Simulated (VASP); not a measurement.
A hop in Ir (fcc): B between interstitial sites, in a supercell of 33 atoms. Nudged elastic band with 3 images between relaxed ends, without a climbing image, so the barrier is a lower bound. Computed with PBE GGA, VASP's PBE PAW potentials (set 64) (plane waves; VASP). Numerical set-up: PREC = Normal, LREAL = Auto, ISYM = 0, 400 eV cut-off, 2×2×2 Monkhorst-Pack mesh, first-order Methfessel-Paxton smearing of 0.10 eV, potentials Ir B.

First end (POSCAR):

```
Ir32B
1.0
     7.743659    0.000000    0.000000
     0.000000    7.743659    0.000000
     0.000000    0.000000    7.743659
Ir B
32 1
Direct
     0.499903    0.999595    0.000109
     0.749879    0.249441    0.000027
     0.749864    0.999658    0.249993
     0.999670    0.999697    0.999989
     0.249868    0.245871    0.000157
     0.503610    0.499566    0.000095
     0.749841    0.749718    0.000104
     0.249907    0.999590    0.246537
     0.500997    0.248702    0.249184
     0.749858    0.499489    0.246293
     0.503626    0.999515    0.500126
     0.749856    0.245898    0.499953
     0.749839    0.999664    0.750211
     0.996178    0.499641    0.000133
     0.249628    0.753287    0.000192
     0.998999    0.248471    0.249038
     0.249869    0.499650    0.232442
     0.500818    0.750708    0.248981
     0.996234    0.999540    0.500147
     0.249902    0.231830    0.500320
     0.517494    0.499611    0.499997
     0.749924    0.753347    0.500033
     0.249940    0.999570    0.753899
     0.500741    0.248472    0.751200
     0.749805    0.499635    0.753974
     0.998733    0.750599    0.249171
     0.982094    0.499627    0.500067
     0.249915    0.767256    0.500234
     0.998703    0.248744    0.751045
     0.249834    0.499625    0.767759
     0.501115    0.750537    0.751240
     0.998957    0.750761    0.751229
     0.249804    0.499540    0.500100
```

Last end:

```
Ir32B
1.0
     7.743659    0.000000    0.000000
     0.000000    7.743659    0.000000
     0.000000    0.000000    7.743659
Ir B
32 1
Direct
     0.499686    0.995799    0.000077
     0.753536    0.249809    0.000175
     0.750719    0.998589    0.249030
     0.999710    0.999470    1.000139
     0.246116    0.249501    0.000019
     0.499867    0.503294    0.000228
     0.749981    0.749630    0.000076
     0.248806    0.998511    0.249047
     0.499835    0.249640    0.232420
     0.750736    0.500534    0.249375
     0.499857    0.982209    0.500170
     0.767981    0.249518    0.500025
     0.750820    0.998576    0.751115
     0.999796    0.499765    0.000136
     0.249598    0.749491    0.000110
     1.000065    0.249424    0.246367
     0.248822    0.500486    0.248979
     0.499619    0.749737    0.246473
     1.000021    0.995830    0.500055
     0.232697    0.249610    0.500102
     0.499797    0.517463    0.500189
     0.753389    0.749611    0.500226
     0.248734    0.998543    0.751275
     0.499825    0.249676    0.767736
     0.750700    0.500370    0.751022
     0.999544    0.749401    0.249888
     1.000063    0.503139    0.500021
     0.246124    0.749634    0.500225
     0.999994    0.249632    0.753826
     0.248683    0.500718    0.751226
     0.499961    0.749674    0.753847
     0.999830    0.749669    0.750315
     0.500493    0.249904    0.500064
```

Problem. Predict the energy profile and the barrier.

Solution. 
```csv
image,path length (Å),E − E(first end) (eV)
0,0.00,0.000
1,1.17,1.804
2,2.47,2.168
3,3.76,1.839
4,4.95,0.000
```
The highest image is number 2 (counting the first end as 0), 2.47 Å along the path. From the images alone, the barrier is at least 2.17 eV forward and 2.17 eV back; the ends differ by 0.00 eV. Interpolating between the images gives a higher barrier of about 2.34 eV, so the top of the path lies between images.

The cell is a supercell with a defect, built from Ir (fcc): B between interstitial sites. The run is not spin-polarised, so no state with unpaired spins was tried.
